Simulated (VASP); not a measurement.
# EuMo (Pm-3m) in VASP: a series of runs

The runs below take EuMo through relaxation of cell and atoms, with BLYP, PW91.

Everything below comes from runs of VASP 6.6.1. Logs are shortened: lines on timing, memory, paths and dates and some standing lists are left out, and cuts for length are marked.

**1. The crystal as given**

Symmetry: Pm-3m, No. 221, cubic system. The conventional cell has a = 3.531 Å, b = 3.531 Å, c = 3.531 Å, α = 90.00°, β = 90.00°, γ = 90.00°. Eu (site symmetry m-3m) has 8 Mo at 3.06 Å as nearest neighbours. Mo (site symmetry m-3m) is surrounded by 8 Eu at 3.06 Å.

The cell was built by a generator and needn't be a form met in nature.

**2. Relaxation of cell and atoms, BLYP, collinear spin, ferromagnetic start**

INCAR

```
SYSTEM = EuMo
  PREC = Accurate
  ENCUT = 600
  EDIFF = 1E-7
  ISMEAR = -1
  SIGMA = 0.05
  LREAL = .False.
  LASPH = .True.
  NELM = 100
  ALGO = Normal
  ISIF = 3
  LWAVE = .False.
  LCHARG = .False.
  ISPIN = 2
  MAGMOM = 7 1
  LORBIT = 11
  LMAXMIX = 6
  GGA = B5
  ALDAX = 1.0
  AGGAX = 1.0
  AGGAC = 1.0
  ALDAC = 0.0
  IBRION = 2
  NSW = 60
  EDIFFG = -0.02
```

KPOINTS

```
Automatic mesh
0
Gamma
  6 6 6
  0 0 0
```

POSCAR

```
EuMo
1.0
    3.5314500000      0.0000000000      0.0000000000
    0.0000000000      3.5314500000      0.0000000000
    0.0000000000      0.0000000000      3.5314500000
Eu Mo
1 1
Direct
    0.5000000000      0.5000000000      0.5000000000
    0.0000000000      0.0000000000      0.0000000000
```

Potentials or basis: VASP PAW PBE potentials, release 64 (Eu, Mo_sv).

On the command line:

```
$ cat potpaw_PBE.64/Eu/POTCAR potpaw_PBE.64/Mo_sv/POTCAR > POTCAR
$ mpirun -np 1 vasp_std > vasp.out
```

OUTCAR:

```text
SYSTEM = EuMo
   PREC = Accurate
   ENCUT = 600
   EDIFF = 1E-7
   ISMEAR = -1
   LREAL = .False.
   LASPH = .True.
   NELM = 100
   ISIF = 3
   ISPIN = 2
   LORBIT = 11
   GGA = B5
   IBRION = 2
   NSW = 60
   EDIFFG = -0.02

 ion  position               nearest neighbor table
   1  0.500  0.500  0.500-   2 3.06   2 3.06   2 3.06   2 3.06   2 3.06   2 3.06   2 3.06   2 3.06

   2  0.000  0.000  0.000-   1 3.06   1 3.06   1 3.06   1 3.06   1 3.06   1 3.06   1 3.06   1 3.06

  LATTYP: Found a simple cubic cell.
 ALAT       =     3.5314500000

  Lattice vectors:

 A1 = (   3.5314500000,   0.0000000000,   0.0000000000)
 A2 = (   0.0000000000,   3.5314500000,   0.0000000000)
 A3 = (   0.0000000000,   0.0000000000,   3.5314500000)

Analysis of symmetry for initial positions (statically):
=====================================================================
 Subroutine PRICEL returns:
 Original cell was already a primitive cell.

 Routine SETGRP: Setting up the symmetry group for a
 simple cubic supercell.

 Subroutine GETGRP returns: Found 48 space group operations
 (whereof 48 operations were pure point group operations)
 out of a pool of 48 trial point group operations.

The static configuration has the point symmetry O_h .

Analysis of symmetry for dynamics (positions and initial velocities):
=====================================================================
 Subroutine PRICEL returns:
 Original cell was already a primitive cell.

 Routine SETGRP: Setting up the symmetry group for a
 simple cubic supercell.

 Subroutine GETGRP returns: Found 48 space group operations
 (whereof 48 operations were pure point group operations)
 out of a pool of 48 trial point group operations.

The dynamic configuration has the point symmetry O_h .

Analysis of structural, dynamic, and magnetic symmetry:
=====================================================================
 Subroutine PRICEL returns:
 Original cell was already a primitive cell.

 Routine SETGRP: Setting up the symmetry group for a
 simple cubic supercell.

 Subroutine GETGRP returns: Found 48 space group operations
 (whereof 48 operations were pure point group operations)
 out of a pool of 48 trial point group operations.

The overall configuration has the point symmetry O_h .

 Subroutine INISYM returns: Found 48 space group operations
 (whereof 48 operations are pure point group operations),
[... 104 lines left out ...]
   EMIN   =  10.00;   EMAX   =-10.00  energy-range for DOS
   EFERMI =   0.00;   METHOD = LEGACY
   ISMEAR =    -1;   SIGMA  =   0.05  broadening in eV -4-tet -1-fermi 0-gaus
   EFERMI_NEDOS =   21; number of points for ismear=-14 and -15
   IALGO  =     38    algorithm
   IMIX   =      4    mixing-type and parameters
     AMIX     =   0.40;   BMIX     =  1.00
     AMIX_MAG =   1.60;   BMIX_MAG =  1.00
  volume/ion in A,a.u.               =      22.02       148.60
  Fermi-wavevector in a.u.,A,eV,Ry     =   1.456271  2.751954 28.854236  2.120727
  Thomas-Fermi vector in A             =   2.573209
   LORBIT       =     11    0 simple, 1 ext, 2 COOP (PROOUT), +10 PAW based schemes
   GGA     = B5    functional components
   LHFCALC =     F    Hartree Fock is set to
   AEXX    =    0.0000 exact exchange contribution
   IVDW    =     0    specifies the selected vdW correction
   LEPSILON=     F    determine dielectric tensor
   LRPA    =     F    only Hartree local field effects (RPA)
 conjugate gradient relaxation of ions
 spin polarized calculation
  energy-cutoff  :      600.00
  volume of cell :       44.04
 maximum number of plane-waves:      1492
   NGX = 15   NGY = 15   NGZ = 15

--------------------------------------- Ionic step        1  -------------------------------------------

 number of electron      31.0000005 magnetization       5.6160433

 Free energy of the ion-electron system (eV)
  ---------------------------------------------------
  ext. energy  EPLUGINS =         0.00000000
  ---------------------------------------------------
  free energy    TOTEN  =       -18.05411313 eV

  energy without entropy =      -18.01790601  energy(sigma->0) =      -18.03600957

------------------------ aborting loop because EDIFF is reached ----------------------------------------

  FORCE on cell =-STRESS in cart. coord.  units (eV):
  Direction    XX          YY          ZZ          XY          YZ          ZX
  --------------------------------------------------------------------------------------
  -------------------------------------------------------------------------------------
  Total        1.2784640      1.2784640      1.2784640     -0.0000000      0.0000000     -0.0000000
  in kB       46.5093100     46.5093100     46.5093100     -0.0000000      0.0000000     -0.0000000
  external PRESSURE =      46.5093100 kB  Pullay stress =       0.0000000 kB
[... 95 lines left out ...]
--------------------------------------- Ionic step        4  -------------------------------------------

 number of electron      30.9999995 magnetization       4.3746909

 Free energy of the ion-electron system (eV)
  ---------------------------------------------------
  ext. energy  EPLUGINS =         0.00000000
  ---------------------------------------------------
  free energy    TOTEN  =       -18.10882334 eV

  energy without entropy =      -18.07399044  energy(sigma->0) =      -18.09140689

 E-fermi :   5.7728     XC(G=0): -10.4817

 val. band max:        5.7692466279   @ k =   0.5000   0.3333   0.1667
 cond. band min:       5.7745000510   @ k =   0.3333   0.0000   0.0000
 fundamental gap:      0.0052534232
 Fermi energy:         5.7727980080

 spin component 1

 k-point     1 :       0.0000    0.0000    0.0000
  band No.  band energies     occupation
      1     -53.5935      1.00000
      2     -35.0238      1.00000
      3     -27.7542      1.00000
      4     -27.7542      1.00000
      5     -27.7542      1.00000
      6     -13.6478      1.00000
[... 509 lines left out ...]
     22       8.0550      0.00000
     23       8.0550      0.00000
 Fermi energy:         5.7727980080

 spin component 2

 k-point     1 :       0.0000    0.0000    0.0000
  band No.  band energies     occupation
      1     -54.7487      1.00000
      2     -32.2790      1.00000
      3     -29.0095      1.00000
      4     -29.0095      1.00000
      5     -29.0095      1.00000
      6     -11.6534      1.00000
[... 538 lines left out ...]
  FREE ENERGIE OF THE ION-ELECTRON SYSTEM (eV)
  ---------------------------------------------------
  free  energy   TOTEN  =       -18.1088233378 eV

  energy  without entropy=      -18.0739904420  energy(sigma->0) =      -18.09140689

 reached required accuracy - stopping structural energy minimisation

 total charge

# of ion       s       p       d       f       tot
--------------------------------------------------
    1        2.088   5.686   0.560   6.447  14.781
    2        2.336   6.021   3.973   0.000  12.330
--------------------------------------------------
tot          4.424  11.707   4.533   6.447  27.111

 magnetization (x)

# of ion       s       p       d       f       tot
--------------------------------------------------
    1        0.006  -0.122   0.059   6.368   6.312
    2       -0.028  -0.007  -1.850   0.000  -1.884
--------------------------------------------------
tot         -0.021  -0.129  -1.790   6.368   4.428
```

It took 5 min on 1 thread of AMD EPYC 9R45 (Zen 5), shared host; peak memory 0.2 GiB.

What came out:

```yaml
Free_energy: -18.1088 eV
Relaxed_volume: 24.74 Å³/atom
Relaxed_cell: a = 3.671 Å, b = 3.671 Å, c = 3.671 Å, α = 90.00°, β = 90.00°, γ = 90.00°
Space_group_after_relaxing_to_0.05_Å: Pm-3m (No. 221)
Energy_gained_by_relaxing: 27.4 meV/atom
Ionic_steps: 4
Pressure_after_relaxing: 0.0 GPa
Band_gap_on_the_k_mesh: none (metal or under the smearing width)
Net_moment: 4.37 μB per cell
Site_moments: Eu +6.31; Mo -1.88 μB
Valence_electrons_inside_the_program's_atomic_spheres: Eu 14.78; Mo 12.33
```

The path:
```csv
step,energy change (eV),largest force (eV/Å),pressure (GPa),volume (Å³)
1,0.0000,0.0000,4.65,44.04
2,-0.0519,0.0000,0.70,48.24
3,-0.0544,0.0000,0.21,49.10
4,-0.0547,0.0000,0.02,49.49
```

Final structure:
```
Eu Mo
1.0
     3.67142    0.00000    0.00000
     0.00000    3.67142    0.00000
     0.00000    0.00000    3.67142
Eu Mo
1 1
Direct
  0.50000 0.50000 0.50000
  0.00000 0.00000 0.00000
```

Levels at points of the mesh, in eV from the Fermi level:
Spin up:
```csv
k point,band 15,band 16,band 17,band 18,band 19,band 20,band 21,band 22
"(0.00, 0.00, 0.00)",-0.47,-0.47,-0.47,-0.46,1.05,1.05,1.05,3.72
"(0.50, 0.00, 0.00)",-0.59,-0.37,-0.37,0.28,1.13,1.26,1.26,1.91
"(0.50, 0.50, 0.00)",-0.46,-0.39,-0.35,-0.28,-0.28,2.22,2.48,2.82
"(0.50, 0.50, 0.50)",-0.37,0.05,0.05,0.05,0.17,0.17,0.17,2.28
```
Spin down:
```tsv
k point	band 11	band 12	band 13	band 14	band 15	band 16
(0.00, 0.00, 0.00)	-2.37	-0.19	-0.19	-0.19	3.90	3.90
(0.50, 0.00, 0.00)	-1.20	-0.39	-0.39	0.07	1.78	1.82
(0.50, 0.50, 0.00)	-1.22	-1.22	1.21	1.74	2.51	2.51
(0.50, 0.50, 0.50)	-0.88	0.16	0.16	0.16	1.27	1.27
```

Caveat: the PAW data sets were made with another functional, which shifts forces and pressure a little; spin-orbit coupling is left out, which moves the levels of the heavy elements; without U or exact exchange the f levels are misplaced, which can close gaps and shift moments and volumes. The state reached can hang on the start; a lower one may exist.

**3. Relaxation of cell and atoms, PW91, collinear spin, ferromagnetic start**

Edit INCAR of step 2 so:

```diff
@@ -17,7 +17,3 @@
   LMAXMIX = 6
-  GGA = B5
-  ALDAX = 1.0
-  AGGAX = 1.0
-  AGGAC = 1.0
-  ALDAC = 0.0
+  GGA = 91
   IBRION = 2
```

KPOINTS is that of step 2.

POSCAR is that of step 2.

Potentials or basis: VASP PAW PBE potentials, release 64 (Eu, Mo_sv).

On the command line:

```
$ cat potpaw_PBE.64/Eu/POTCAR potpaw_PBE.64/Mo_sv/POTCAR > POTCAR
$ mpirun -np 1 vasp_std > vasp.out
```

OUTCAR:

```text
SYSTEM = EuMo
   PREC = Accurate
   ENCUT = 600
   EDIFF = 1E-7
   ISMEAR = -1
   LREAL = .False.
   LASPH = .True.
   NELM = 100
   ISIF = 3
   ISPIN = 2
   LORBIT = 11
   GGA = 91
   IBRION = 2
   NSW = 60
   EDIFFG = -0.02

 ion  position               nearest neighbor table
   1  0.500  0.500  0.500-   2 3.06   2 3.06   2 3.06   2 3.06   2 3.06   2 3.06   2 3.06   2 3.06

   2  0.000  0.000  0.000-   1 3.06   1 3.06   1 3.06   1 3.06   1 3.06   1 3.06   1 3.06   1 3.06

  LATTYP: Found a simple cubic cell.
 ALAT       =     3.5314500000

  Lattice vectors:

 A1 = (   3.5314500000,   0.0000000000,   0.0000000000)
 A2 = (   0.0000000000,   3.5314500000,   0.0000000000)
 A3 = (   0.0000000000,   0.0000000000,   3.5314500000)

Analysis of symmetry for initial positions (statically):
[... 268 lines left out ...]
 val. band max:        6.2502010561   @ k =   0.3333   0.3333   0.1667
 cond. band min:       6.2548678395   @ k =   0.5000   0.1667   0.1667
 fundamental gap:      0.0046667834
 Fermi energy:         6.2547285251

 spin component 1

 k-point     1 :       0.0000    0.0000    0.0000
  band No.  band energies     occupation
      1     -53.5602      1.00000
      2     -34.3497      1.00000
      3     -27.7450      1.00000
      4     -27.7450      1.00000
      5     -27.7450      1.00000
      6     -12.8769      1.00000
[... 509 lines left out ...]
     22       8.5092      0.00000
     23       8.5092      0.00000
 Fermi energy:         6.2547285251

 spin component 2

 k-point     1 :       0.0000    0.0000    0.0000
  band No.  band energies     occupation
      1     -54.0315      1.00000
      2     -31.6034      1.00000
      3     -28.2614      1.00000
      4     -28.2614      1.00000
      5     -28.2614      1.00000
      6     -10.8676      1.00000
[... 538 lines left out ...]
  FREE ENERGIE OF THE ION-ELECTRON SYSTEM (eV)
  ---------------------------------------------------
  free  energy   TOTEN  =       -20.0993300006 eV

  energy  without entropy=      -20.0632610071  energy(sigma->0) =      -20.08129550

 reached required accuracy - stopping structural energy minimisation

 total charge

# of ion       s       p       d       f       tot
--------------------------------------------------
    1        2.097   5.678   0.715   6.378  14.869
    2        2.335   6.039   4.015   0.000  12.388
--------------------------------------------------
tot          4.432  11.717   4.730   6.378  27.257

 magnetization (x)

# of ion       s       p       d       f       tot
--------------------------------------------------
    1        0.003  -0.094   0.100   6.287   6.296
    2       -0.000   0.003  -0.769   0.000  -0.766
--------------------------------------------------
tot          0.003  -0.091  -0.669   6.287   5.530
```

Wall time 4.9 min (1 thread of AMD EPYC 9R45 (Zen 5), shared host); peak memory 0.19 GiB.

What came out:

```
Free energy                                           : -20.0993 eV
Relaxed volume                                        : 21.79 Å³/atom
Relaxed cell                                          : a = 3.519 Å, b = 3.519 Å, c = 3.519 Å, α = 90.00°, β = 90.00°, γ = 90.00°
Space group after relaxing (to 0.05 Å)                : Pm-3m (No. 221)
Energy gained by relaxing                             : 0.5 meV/atom
Ionic steps                                           : 3
Pressure after relaxing                               : 0.0 GPa
Band gap on the k mesh                                : none (metal or under the smearing width)
Net moment                                            : 5.74 μB per cell
Site moments                                          : Eu +6.30; Mo -0.77 μB
Valence electrons inside the program's atomic spheres : Eu 14.87; Mo 12.39
```

Step by step:
```csv
step,energy change (eV),largest force (eV/Å),pressure (GPa),volume (Å³)
1,0.0000,0.0000,-0.70,44.04
2,-0.0009,0.0000,0.22,43.43
3,-0.0010,0.0000,0.00,43.58
```

Final structure:
```xyz
2
Lattice="3.5190 0.0000 0.0000 0.0000 3.5190 0.0000 0.0000 0.0000 3.5190" Properties=species:S:1:pos:R:3 pbc="T T T"
Eu    1.7595    1.7595    1.7595
Mo    0.0000    0.0000    0.0000
```

Levels at points of the mesh, in eV from the Fermi level:
Spin up:
```csv
k point,band 15,band 16,band 17,band 18,band 19,band 20,band 21,band 22
"(0.00, 0.00, 0.00)",-0.54,-0.54,-0.54,-0.53,0.59,0.59,0.59,3.98
"(0.50, 0.00, 0.00)",-0.70,-0.44,-0.44,0.16,0.88,0.96,0.96,1.62
"(0.50, 0.50, 0.00)",-0.59,-0.55,-0.55,-0.43,-0.43,2.18,2.56,3.20
"(0.50, 0.50, 0.50)",-0.45,-0.22,-0.22,-0.22,-0.22,-0.22,-0.22,2.25
```
Spin down:
```
           k point  band 9  band 10  band 11  band 12  band 13  band 14  band 15  band 16
(0.00, 0.00, 0.00)   -4.63    -2.79    -2.79     0.19     0.19     0.19     3.72     3.72
(0.50, 0.00, 0.00)   -1.70    -1.35    -1.15    -0.01    -0.01     0.48     1.59     2.36
(0.50, 0.50, 0.00)   -3.06    -2.48    -1.15    -1.15     1.68     2.32     2.87     2.87
(0.50, 0.50, 0.50)   -0.46    -0.46    -0.46     0.11     0.11     0.11     1.76     1.76
```

Caveat: the PAW data sets were made with another functional, which shifts forces and pressure a little; spin-orbit coupling is left out, which moves the levels of the heavy elements; without U or exact exchange the f levels are misplaced, which can close gaps and shift moments and volumes. The state reached can hang on the start; a lower one may exist.

**4. For comparison**

An earlier run on the cell as given: functional PBE; potentials or basis VASP PAW PBE potentials, release 64 (Eu, Mo_sv); cutoff 520 eV; k mesh 8 × 8 × 8; occupations fermi-dirac, width 0.05 eV; collinear spin, ferromagnetic start; starting moments [7.0, 1.0] μB.

* Pressure: 0.1 GPa
* Band gap on the k mesh: none (metal or under the smearing width)
* Net moment: 5.40 μB per cell
* Site moments: Eu +6.29; Mo -1.06 μB
* Valence electrons inside the program's atomic spheres: Eu 14.85; Mo 12.37

**5. The runs side by side**

```csv
task,level,cell,k mesh,cutoff (eV),gap on the mesh (eV),pressure (GPa),moment (μB),relaxed volume (Å³/atom)
relaxation of cell and atoms,BLYP,relaxed,6 × 6 × 6,600,none,0.0,4.37,24.74
relaxation of cell and atoms,PW91,relaxed,6 × 6 × 6,600,none,0.0,5.74,21.79
single point,PBE,as given,8 × 8 × 8,520,none,0.1,5.40,-
```

Alike in all rows: potentials or basis VASP PAW PBE potentials, release 64 (Eu, Mo_sv); spin collinear, ferromagnetic start; smearing fermi-dirac 0.05 eV.

Caveats: spin-orbit coupling is left out, which moves the levels of the heavy elements; without U or exact exchange the f levels are misplaced, which can close gaps and shift moments and volumes; the PAW data sets were made with another functional, which shifts forces and pressure a little (some runs).

Total energies depend on the potentials used, so only differences within one code and one set of settings carry meaning.
